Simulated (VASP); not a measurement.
# YNb3 (Fm-3m) in VASP: further runs

YNb3 is run at these levels: r2SCAN; tasks: single point.

Program: VASP 6.6.1. These are calculated values, not measurements. Logs are shortened: lines on timing, memory, paths and dates and some standing lists are left out, and cuts for length are marked.

## (1) The cell of the first run

The structure is cubic, space group Fm-3m (No. 225). The conventional cell has a = 6.843 Å, b = 6.843 Å, c = 6.843 Å, α = 90.00°, β = 90.00°, γ = 90.00°. Y (site symmetry m-3m) has 14 Nb at 2.96 to 3.42 Å within 3.9 Å. Nb (site symmetry m-3m) has 8 Nb at 2.96 Å and 6 Y at 3.42 Å within 3.9 Å. Nb (site symmetry -43m) has 4 Y at 2.96 Å and 10 Nb at 2.96 to 3.42 Å within 3.9 Å.

## (2) Single point, r2SCAN

POSCAR reads:

```
YNb3
1.0
    0.0000000000      3.4215367617      3.4215367617
    3.4215367617      0.0000000000      3.4215367617
    3.4215367617      3.4215367617      0.0000000000
Y Nb
1 3
Direct
    0.0000000000      0.0000000000      0.0000000000
    0.5000000000      0.5000000000      0.5000000000
    0.2500000000      0.2500000000      0.2500000000
    0.7500000000      0.7500000000      0.7500000000
```

INCAR.step1 reads:

```
SYSTEM = YNb3
PREC = Accurate ; ENCUT = 520
ISMEAR = -1 ; SIGMA = 0.05
LREAL = .FALSE. ; LASPH = .TRUE.
NELM = 100 ; NBANDS = 33
GGA = PE ; ALGO = Normal
EDIFF = 1E-4 ; LWAVE = .TRUE.
LCHARG = .FALSE.
```

INCAR.step2 reads:

```
SYSTEM = YNb3
PREC = Accurate ; ENCUT = 520
EDIFF = 1E-6 ; ISMEAR = -1
SIGMA = 0.05 ; LREAL = .FALSE.
LASPH = .TRUE. ; NELM = 100
ALGO = Normal ; ISIF = 2
LWAVE = .FALSE. ; LCHARG = .TRUE.
METAGGA = R2SCAN ; LMIXTAU = .TRUE.
LELF = .TRUE. ; LVHAR = .TRUE.
NBANDS = 33 ; ISTART = 1
```

KPOINTS reads:

```
regular mesh
0
G
  5 5 5
  0 0 0
```

Potentials or basis: VASP PAW PBE potentials, release 64 (Y_sv, Nb_sv).

Command:

```
cat potpaw_PBE.64/Y_sv/POTCAR potpaw_PBE.64/Nb_sv/POTCAR > POTCAR
cp INCAR.step1 INCAR
mpirun -np 1 vasp_std > vasp.out
cp INCAR.step2 INCAR
mpirun -np 1 vasp_std > vasp.out
```

OUTCAR:

```text
SYSTEM = YNb3
   PREC = Accurate
   ENCUT = 520
   EDIFF = 1E-6
   ISMEAR = -1
   LREAL = .FALSE.
   LASPH = .TRUE.
   NELM = 100
   ISIF = 2
   METAGGA = R2SCAN
   ISTART = 1

 ion  position               nearest neighbor table
   1  0.000  0.000  0.000-   4 2.96   4 2.96   4 2.96   3 2.96   4 2.96   3 2.96   3 2.96   3 2.96
                             2 3.42   2 3.42   2 3.42   2 3.42   2 3.42   2 3.42
   2  0.500  0.500  0.500-   3 2.96   3 2.96   3 2.96   3 2.96   4 2.96   4 2.96   4 2.96   4 2.96
                             1 3.42   1 3.42   1 3.42   1 3.42   1 3.42   1 3.42
   3  0.250  0.250  0.250-   1 2.96   1 2.96   1 2.96   1 2.96   2 2.96   2 2.96   2 2.96   2 2.96

   4  0.750  0.750  0.750-   2 2.96   2 2.96   2 2.96   1 2.96   2 2.96   1 2.96   1 2.96   1 2.96

  LATTYP: Found a face centered cubic cell.
 ALAT       =     6.8430735234

  Lattice vectors:

 A1 = (   0.0000000000,   3.4215367617,   3.4215367617)
 A2 = (   3.4215367617,   0.0000000000,   3.4215367617)
 A3 = (   3.4215367617,   3.4215367617,   0.0000000000)

Analysis of symmetry for initial positions (statically):
=====================================================================
 Subroutine PRICEL returns:
 Original cell was already a primitive cell.

 Routine SETGRP: Setting up the symmetry group for a
 face centered cubic supercell.

 Subroutine GETGRP returns: Found 48 space group operations
 (whereof 48 operations were pure point group operations)
 out of a pool of 48 trial point group operations.

The static configuration has the point symmetry O_h .

Analysis of symmetry for dynamics (positions and initial velocities):
=====================================================================
 Subroutine PRICEL returns:
 Original cell was already a primitive cell.

 Routine SETGRP: Setting up the symmetry group for a
 face centered cubic supercell.

 Subroutine GETGRP returns: Found 48 space group operations
 (whereof 48 operations were pure point group operations)
 out of a pool of 48 trial point group operations.

The dynamic configuration has the point symmetry O_h .

 Subroutine INISYM returns: Found 48 space group operations
 (whereof 48 operations are pure point group operations),
 and found     1 'primitive' translations

[... 79 lines left out ...]
   LSORBIT =      F    spin-orbit coupling
   LASPH  =      T    aspherical Exc in radial PAW
   ENCUT  =  520.0 eV  38.22 Ry    6.18 a.u.   9.00  9.00  9.00*2*pi/ulx,y,z
   NELM   =    100;   NELMIN=  2; NELMDL=  0     # of ELM steps
   EDIFF  = 0.1E-05   stopping-criterion for ELM
   LREAL  =      F    real-space projection
   EDIFFG = 0.1E-04   stopping-criterion for IOM
   NSW    =      0    number of steps for IOM
   IBRION =     -1    ionic relax: 0-MD 1-quasi-New 2-CG
   NFREE  =      0    steps in history (QN), initial steepest desc. (CG)
   ISIF   =      2    stress and relaxation
   ISYM   =      2    0-nonsym 1-usesym 2-fastsym
   POTIM  = 0.5000    time-step for ionic-motion
   TEBEG  =    0.0;   TEEND  =   0.0 temperature during run
   PSTRESS=    0.0 pullay stress
   NELECT =      50.0000    total number of electrons
   NUPDOWN=      -1.0000    fix difference up-down
   EMIN   =  10.00;   EMAX   =-10.00  energy-range for DOS
   EFERMI =   0.00;   METHOD = LEGACY
   ISMEAR =    -1;   SIGMA  =   0.05  broadening in eV -4-tet -1-fermi 0-gaus
   EFERMI_NEDOS =   21; number of points for ismear=-14 and -15
   IALGO  =     38    algorithm
   IMIX   =      4    mixing-type and parameters
     AMIX     =   0.40;   BMIX     =  1.00
     AMIX_MAG =   1.60;   BMIX_MAG =  1.00
  volume/ion in A,a.u.               =      20.03       135.15
  Fermi-wavevector in a.u.,A,eV,Ry     =   1.399051  2.643824 26.631287  1.957344
  Thomas-Fermi vector in A             =   2.522149
   LORBIT       =      0    0 simple, 1 ext, 2 COOP (PROOUT), +10 PAW based schemes
   METAGGA = R2SCAN    functional components
   LHFCALC =     F    Hartree Fock is set to
   AEXX    =    0.0000 exact exchange contribution
   IVDW    =     0    specifies the selected vdW correction
   LEPSILON=     F    determine dielectric tensor
   LRPA    =     F    only Hartree local field effects (RPA)
 non-spin polarized calculation
  energy-cutoff  :      520.00
  volume of cell :       80.11
 maximum number of plane-waves:      2182
   NGX = 17   NGY = 17   NGZ = 17

 number of electron      50.0000001 magnetization

 Free energy of the ion-electron system (eV)
  ---------------------------------------------------
  ext. energy  EPLUGINS =         0.00000000
  ---------------------------------------------------
  free energy    TOTEN  =       -93.33760790 eV

  energy without entropy =      -93.27726213  energy(sigma->0) =      -93.30743501

 E-fermi :   8.8647     XC(G=0): -12.8254

 val. band max:        8.8217209889   @ k =  -0.4000   0.4000   0.2000
 cond. band min:       8.9223472109   @ k =   0.2000   0.2000   0.0000
 fundamental gap:      0.1006262220
 Fermi energy:         8.8646633057

 k-point     1 :       0.0000    0.0000    0.0000
  band No.  band energies     occupation
      1     -47.4170      2.00000
      2     -47.3340      2.00000
      3     -47.0874      2.00000
      4     -34.0142      2.00000
      5     -22.8635      2.00000
      6     -22.8635      2.00000
[... 349 lines left out ...]
     32      11.8727      0.00000
     33      12.6169      0.00000

------------------------ aborting loop because EDIFF is reached ----------------------------------------

  FORCE on cell =-STRESS in cart. coord.  units (eV):
  Direction    XX          YY          ZZ          XY          YZ          ZX
  --------------------------------------------------------------------------------------
  -------------------------------------------------------------------------------------
  Total        0.5719826      0.5719826      0.5719826     -0.0000000     -0.0000000      0.0000000
  in kB       11.4393086     11.4393086     11.4393086     -0.0000000     -0.0000000      0.0000000
  external PRESSURE =      11.4393086 kB  Pullay stress =       0.0000000 kB

 VOLUME and BASIS-vectors are now :
 -----------------------------------------------------------------------------
  energy-cutoff  :      520.00
  volume of cell :       80.11
      direct lattice vectors                 reciprocal lattice vectors
     0.000000000  3.421536762  3.421536762    -0.146133166  0.146133166  0.146133166
     3.421536762  0.000000000  3.421536762     0.146133166 -0.146133166  0.146133166
     3.421536762  3.421536762  0.000000000     0.146133166  0.146133166 -0.146133166

 POSITION                                       TOTAL-FORCE (eV/Angst)
 -----------------------------------------------------------------------------------
      0.00000      0.00000      0.00000         0.000000     -0.000000      0.000000
      3.42154      3.42154      3.42154         0.000000     -0.000000      0.000000
      1.71077      1.71077      1.71077         0.000000      0.000000     -0.000000
      5.13231      5.13231      5.13231        -0.000000     -0.000000     -0.000000
 -----------------------------------------------------------------------------------
    total drift:                                0.000000      0.000000      0.000000

  FREE ENERGIE OF THE ION-ELECTRON SYSTEM (eV)
  ---------------------------------------------------
  free  energy   TOTEN  =       -93.3376078953 eV

  energy  without entropy=      -93.2772621323  energy(sigma->0) =      -93.30743501
```

OUTCAR.step1:

```text
SYSTEM = YNb3
   PREC = Accurate
   ENCUT = 520
   ISMEAR = -1
   LREAL = .FALSE.
   LASPH = .TRUE.
   NELM = 100
[... 572 lines left out ...]
      3.42154      3.42154      3.42154        -0.000000     -0.000000     -0.000000
      1.71077      1.71077      1.71077         0.000000      0.000000      0.000000
      5.13231      5.13231      5.13231        -0.000000     -0.000000     -0.000000
 -----------------------------------------------------------------------------------
    total drift:                                0.000000      0.000000      0.000000

  FREE ENERGIE OF THE ION-ELECTRON SYSTEM (eV)
  ---------------------------------------------------
  free  energy   TOTEN  =       -35.6993884555 eV

  energy  without entropy=      -35.6309385252  energy(sigma->0) =      -35.66516349
```

It took 62 s on 1 thread of Intel Xeon 6975P-C (Granite Rapids), shared host; peak memory 0.23 GiB.

What came out:

```yaml
Free_energy: -93.3376 eV
Pressure: 1.1 GPa
Band_gap_on_the_k_mesh: zero (band 25 reaches 9.49 eV, above the bottom of band 26 at 8.48 eV)
```

Caveat: the PAW data sets were made with another functional, which shifts forces and pressure a little.

## (3) Single point, r2SCAN

This run uses another cell than the first one, of 20.23 Å³/atom, 1.010 times its volume.

POSCAR reads:

```
YNb3
1.0
    0.0000000000      3.4330185147      3.4330185147
    3.4330185147      0.0000000000      3.4330185147
    3.4330185147      3.4330185147      0.0000000000
Y Nb
1 3
Direct
    0.0000000000      0.0000000000      0.0000000000
    0.5000000000      0.5000000000      0.5000000000
    0.2500000000      0.2500000000      0.2500000000
    0.7500000000      0.7500000000      0.7500000000
```

INCAR.step1 reads:

```
PREC = Accurate
ENCUT = 520
ISMEAR = -1
SIGMA = 0.05
LREAL = F
LASPH = T
NELM = 60
NBANDS = 33
GGA = PE
ALGO = Normal
EDIFF = 1E-4
LWAVE = T
LCHARG = F
```

INCAR.step2 reads:

```
PREC = Accurate
ENCUT = 520
EDIFF = 1E-6
ISMEAR = -1
SIGMA = 0.05
LREAL = F
LASPH = T
NELM = 60
ALGO = Normal
ISIF = 2
LWAVE = F
LCHARG = T
METAGGA = R2SCAN
LMIXTAU = T
LELF = T
LVHAR = T
NBANDS = 33
ISTART = 1
```

KPOINTS reads:

```
Automatic mesh
0
Gamma
  5 5 5
```

Potentials or basis: VASP PAW PBE potentials, release 64 (Y_sv, Nb_sv).

Command:

```
cat potpaw_PBE.64/Y_sv/POTCAR potpaw_PBE.64/Nb_sv/POTCAR > POTCAR
cp INCAR.step1 INCAR
mpirun -np 1 vasp_std > vasp.out
cp INCAR.step2 INCAR
mpirun -np 1 vasp_std > vasp.out
```

OUTCAR:

```text
PREC = Accurate
   ENCUT = 520
   EDIFF = 1E-6
   ISMEAR = -1
   LREAL = F
   LASPH = T
   NELM = 60
   ISIF = 2
   METAGGA = R2SCAN
   ISTART = 1

 ion  position               nearest neighbor table
   1  0.000  0.000  0.000-   4 2.97   4 2.97   4 2.97   3 2.97   4 2.97   3 2.97   3 2.97   3 2.97
                             2 3.43   2 3.43   2 3.43   2 3.43   2 3.43   2 3.43
   2  0.500  0.500  0.500-   3 2.97   3 2.97   3 2.97   3 2.97   4 2.97   4 2.97   4 2.97   4 2.97
                             1 3.43   1 3.43   1 3.43   1 3.43   1 3.43   1 3.43
   3  0.250  0.250  0.250-   1 2.97   1 2.97   1 2.97   1 2.97   2 2.97   2 2.97   2 2.97   2 2.97

   4  0.750  0.750  0.750-   2 2.97   2 2.97   2 2.97   1 2.97   2 2.97   1 2.97   1 2.97   1 2.97

  LATTYP: Found a face centered cubic cell.
 ALAT       =     6.8660370294

  Lattice vectors:

 A1 = (   0.0000000000,   3.4330185147,   3.4330185147)
 A2 = (   3.4330185147,   0.0000000000,   3.4330185147)
 A3 = (   3.4330185147,   3.4330185147,   0.0000000000)

Analysis of symmetry for initial positions (statically):
=====================================================================
 Subroutine PRICEL returns:
[... 160 lines left out ...]

 val. band max:        8.7078849401   @ k =  -0.4000   0.4000   0.2000
 cond. band min:       8.7980374744   @ k =   0.2000   0.2000   0.0000
 fundamental gap:      0.0901525343
 Fermi energy:         8.7509283061

 k-point     1 :       0.0000    0.0000    0.0000
  band No.  band energies     occupation
      1     -47.5483      2.00000
      2     -47.4698      2.00000
      3     -47.2264      2.00000
      4     -34.1559      2.00000
      5     -22.9878      2.00000
      6     -22.9878      2.00000
[... 349 lines left out ...]
     32      11.7331      0.00000
     33      12.4618      0.00000

------------------------ aborting loop because EDIFF is reached ----------------------------------------

  FORCE on cell =-STRESS in cart. coord.  units (eV):
  Direction    XX          YY          ZZ          XY          YZ          ZX
  --------------------------------------------------------------------------------------
  -------------------------------------------------------------------------------------
  Total       -0.0277235     -0.0277235     -0.0277235      0.0000000      0.0000000     -0.0000000
  in kB       -0.5489093     -0.5489093     -0.5489093      0.0000000      0.0000000     -0.0000000
  external PRESSURE =      -0.5489093 kB  Pullay stress =       0.0000000 kB

 VOLUME and BASIS-vectors are now :
 -----------------------------------------------------------------------------
  energy-cutoff  :      520.00
  volume of cell :       80.92
      direct lattice vectors                 reciprocal lattice vectors
     0.000000000  3.433018515  3.433018515    -0.145644423  0.145644423  0.145644423
     3.433018515  0.000000000  3.433018515     0.145644423 -0.145644423  0.145644423
     3.433018515  3.433018515  0.000000000     0.145644423  0.145644423 -0.145644423

 POSITION                                       TOTAL-FORCE (eV/Angst)
 -----------------------------------------------------------------------------------
      0.00000      0.00000      0.00000        -0.000000      0.000000      0.000000
      3.43302      3.43302      3.43302        -0.000000      0.000000      0.000000
      1.71651      1.71651      1.71651        -0.000000     -0.000000     -0.000000
      5.14953      5.14953      5.14953         0.000000      0.000000      0.000000
 -----------------------------------------------------------------------------------
    total drift:                                0.000000      0.000000      0.000000

  FREE ENERGIE OF THE ION-ELECTRON SYSTEM (eV)
  ---------------------------------------------------
  free  energy   TOTEN  =       -93.3407273405 eV

  energy  without entropy=      -93.2798568039  energy(sigma->0) =      -93.31029207
```

OUTCAR.step1:

```text
PREC = Accurate
   ENCUT = 520
   ISMEAR = -1
   LREAL = F
   LASPH = T
[... 572 lines left out ...]
      0.00000      0.00000      0.00000        -0.000000      0.000000      0.000000
      3.43302      3.43302      3.43302        -0.000000      0.000000      0.000000
      1.71651      1.71651      1.71651         0.000000      0.000000      0.000000
      5.14953      5.14953      5.14953        -0.000000     -0.000000     -0.000000
 -----------------------------------------------------------------------------------
    total drift:                                0.000000      0.000000      0.000000

  FREE ENERGIE OF THE ION-ELECTRON SYSTEM (eV)
  ---------------------------------------------------
  free  energy   TOTEN  =       -35.7024022751 eV

  energy  without entropy=      -35.6328288212  energy(sigma->0) =      -35.66761555
```

It took 61 s on 1 thread of Intel Xeon 6975P-C (Granite Rapids), shared host; peak memory 0.22 GiB.

What came out:

| Property | Result |
| --- | --- |
| Free energy | -93.3407 eV |
| Pressure | -0.1 GPa |
| Band gap on the k mesh | zero (band 25 reaches 9.37 eV, above the bottom of band 26 at 8.37 eV) |

Levels at points of the mesh, in eV from the Fermi level:
```
           k point  band 22  band 23  band 24  band 25  band 26  band 27  band 28  band 29
(0.00, 0.00, 0.00)    -0.96    -0.88    -0.88    -0.88     0.94     0.94     0.94     3.29
```

Caveat: the PAW data sets were made with another functional, which shifts forces and pressure a little.

## (4) Single point, r2SCAN

This run uses another cell than the first one, of 20.43 Å³/atom, 1.020 times its volume.

POSCAR reads:

```
YNb3
1.0
    0.0000000000      3.4444239756      3.4444239756
    3.4444239756      0.0000000000      3.4444239756
    3.4444239756      3.4444239756      0.0000000000
Y Nb
1 3
Direct
    0.0000000000      0.0000000000      0.0000000000
    0.5000000000      0.5000000000      0.5000000000
    0.2500000000      0.2500000000      0.2500000000
    0.7500000000      0.7500000000      0.7500000000
```

INCAR.step1 reads:

```
SYSTEM = YNb3
  PREC = Accurate
  ENCUT = 520
  ISMEAR = -1
  SIGMA = 0.05
  LREAL = .False.
  LASPH = .True.
  NELM = 80
  NBANDS = 33
  GGA = PE
  ALGO = Normal
  EDIFF = 1E-4
  LWAVE = .True.
  LCHARG = .False.
```

INCAR.step2 reads:

```
SYSTEM = YNb3
  PREC = Accurate
  ENCUT = 520
  EDIFF = 1E-6
  ISMEAR = -1
  SIGMA = 0.05
  LREAL = .False.
  LASPH = .True.
  NELM = 80
  ALGO = Normal
  ISIF = 2
  LWAVE = .False.
  LCHARG = .False.
  METAGGA = R2SCAN
  LMIXTAU = .True.
  NBANDS = 33
  ISTART = 1
```

KPOINTS reads:

```
regular mesh
0
Gamma
  5 5 5
  0 0 0
```

Command:

```
cat potpaw_PBE.64/Y_sv/POTCAR potpaw_PBE.64/Nb_sv/POTCAR > POTCAR
cp INCAR.step1 INCAR
mpirun -np 1 vasp_std > vasp.out
cp INCAR.step2 INCAR
mpirun -np 1 vasp_std > vasp.out
```

Run time: 65 s. Hardware: 1 thread of Intel Xeon 6975P-C (Granite Rapids), shared host; peak memory 0.22 GiB.

The run converged. Its results:

| Property | Result |
| --- | --- |
| Free energy | -93.3379 eV |
| Pressure | -1.2 GPa |
| Band gap on the k mesh | zero (band 25 reaches 9.26 eV, above the bottom of band 26 at 8.26 eV) |

Levels at points of the mesh, in eV from the Fermi level:
```csv
k point,band 23,band 24,band 25,band 26,band 27,band 28
"(0.00, 0.00, 0.00)",-0.87,-0.87,-0.87,0.94,0.94,0.94
```

Caveat: the PAW data sets were made with another functional, which shifts forces and pressure a little.

## (5) Summary

```csv
cell,gap on the mesh (eV),pressure (GPa)
"a = 4.839 Å, angles 60.0°, 4 atoms",none,1.1
"a = 4.855 Å, angles 60.0°, 4 atoms",none,-0.1
"a = 4.871 Å, angles 60.0°, 4 atoms",none,-1.2
```

Alike in all rows: task single point; level r2SCAN; potentials or basis VASP PAW PBE potentials, release 64 (Y_sv, Nb_sv); no spin polarisation; k mesh 5 × 5 × 5; cutoff (eV) 520; smearing fermi-dirac 0.05 eV.

Caveats: the PAW data sets were made with another functional, which shifts forces and pressure a little.

Absolute energies hang on the potentials; compare differences alone.
